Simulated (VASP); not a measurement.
Computed with PBE GGA, VASP's PBE PAW potentials (set 64) (plane waves; VASP).

VASP input:

POSCAR:
```
LiF
1
    0.0000000000     2.0150000000     2.0150000000
    2.0150000000     0.0000000000     2.0150000000
    2.0150000000     2.0150000000     0.0000000000
Li F
1 1
Direct
  0.0000000000   0.0000000000   0.0000000000
  0.5000000000   0.5000000000   0.5000000000
```

INCAR:
```
SYSTEM = LiF
PREC = Normal; ENCUT = 500; LREAL = .False.
LASPH = .True.; NBANDS = 64
EDIFF = 1E-8; NELM = 1; ALGO = Exact
ISMEAR = 0; SIGMA = 0.01
GGA = PE
LWAVE = .True.; LCHARG = .False.
LOPTICS = .True.
```

**KPOINTS**
```
Automatic mesh
0
Gamma
4 4 4
0 0 0
```

POTCAR, in this order: Li_sv_GW F_GW_new (PBE.64 set). Program: vasp_std. Read from the step before: WAVECAR.

The resulting files:

**OSZICAR**
```
       N       E                     dE             d eps       ncg     rms          rms(c)
DIA:   1    -0.114086990923E+02   -0.11409E+02    0.00000E+00     0   0.000E+00
   1 F= -.11408699E+02 E0= -.11408699E+02  d E =0.000000E+00
 imaginary and real dielectric function
```

### OUTCAR
```


 plasma frequency squared (from intraband transitions) (eV^2)
  --------------------------------------------------------------------------------------
       0.000       0.000       0.000
       0.000       0.000       0.000
       0.000       0.000       0.000

 plasma frequency squared (from interband transitions, int dw w eps(2)(w)) (eV^2)
  --------------------------------------------------------------------------------------
     743.675       0.000       0.000      -0.000       0.000      -0.000
       0.000       0.000     743.675       0.000       0.000       0.000
       0.000       0.000       0.000      -0.000     743.675       0.000
```
(Selected blocks of OUTCAR.)

**OUTCAR**
```
 val. band max:       -1.0127133387   @ k =   0.0000   0.0000   0.0000

 cond. band min:       8.0323855539   @ k =   0.0000   0.0000   0.0000



 k-point     1 :       0.0000    0.0000    0.0000
  band No.  band energies     occupation
      1     -41.9117      2.00000
      2     -20.9728      2.00000
      3      -1.0136      2.00000
      4      -1.0127      2.00000
      5      -1.0127      2.00000
      6       8.0324      0.00000
      7      22.9068      0.00000
      8      22.9073      0.00000
      9      22.9073      0.00000
     10      23.3081      0.00000
     11      23.3081      0.00000
     12      23.3081      0.00000
     13      26.2810      0.00000
     14      30.4638      0.00000
     15      30.4638      0.00000
     16      43.8473      0.00000
     17      43.8478      0.00000
     18      43.8478      0.00000
     19      47.5828      0.00000
     20      63.7226      0.00000
     21      63.7226      0.00000
     22      63.7226      0.00000
     23      66.3005      0.00000
     24      67.4060      0.00000
     25      67.4060      0.00000
     26      68.3589      0.00000
     27      68.3590      0.00000
     28      68.3590      0.00000
     29      68.4971      0.00000
     30      68.4971      0.00000
     31      68.4972      0.00000
     32      83.4404      0.00000
     33      83.4404      0.00000
     34      89.5401      0.00000
     35      89.5401      0.00000
     36      89.5401      0.00000
     37      94.0787      0.00000
     38      94.0787      0.00000
     39      94.0789      0.00000
     40      95.7092      0.00000
     41      95.7097      0.00000
     42      95.7097      0.00000
     43      96.7108      0.00000
     44      96.7108      0.00000
     45      96.7108      0.00000
     46      97.0660      0.00000
     47      98.4876      0.00000
     48      98.4876      0.00000
     49      98.4887      0.00000
     50      99.2023      0.00000
     51      99.2023      0.00000
     52      99.2023      0.00000
...
```

This step diagonalises the Hamiltonian once, from the orbitals of the step before, and doesn't iterate to self-consistency. Total energies are better taken from a self-consistent run.

The compound is LiF in the rock salt structure. The cell was not relaxed at this level. The k-mesh is coarse (spacing up to 0.68 per Å, 2π included), so the numbers may not be converged in it.
